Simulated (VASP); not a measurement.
These are SCAN meta-GGA, VASP's PBE PAW potentials (set 64) (plane waves; VASP) values and carry that method's errors.

VASP input:

### POSCAR
```
ZrN
1
    0.0000000000     2.2679482387     2.2679482387
    2.2679482387     0.0000000000     2.2679482387
    2.2679482387     2.2679482387     0.0000000000
Zr N
1 1
Direct
  0.0000000000   0.0000000000   0.0000000000
  0.5000000000   0.5000000000   0.5000000000
```

### KPOINTS
```
K-points
0
G
 14 14 14
```

INCAR:
```
! general
SYSTEM =ZrN
PREC   =Accurate
ENCUT  =520
LREAL  =F
LASPH  =T

! electronic loop
EDIFF  =1E-7
NELM   =100
ALGO   =Normal
LMAXMIX=4
LMIXTAU=T

! smearing
ISMEAR =1
SIGMA  =0.1

! functional
METAGGA=SCAN

! ions
ISIF   =2

! output
LWAVE  =F
LCHARG =F
```

POTCAR, in this order: Zr_sv N (PBE.64 set). Program: vasp_std.

Q: What will the output report for the number of irreducible k-points (NKPTS), largest plane-wave count, number of space-group operations, FFT grid (NGX, NGY, NGZ)?

A: 
```
Property                                      Result
--------------------------------------  ------------
number of irreducible k-points (NKPTS)           104
largest plane-wave count                         639
number of space-group operations                  48
FFT grid (NGX, NGY, NGZ)                24 × 24 × 24
```

The compound is ZrN in the rock salt structure. This cell is one point of a volume scan, at 0.97 of the reference volume. The electron count is odd and the run is not spin-polarised, which forces a metal.
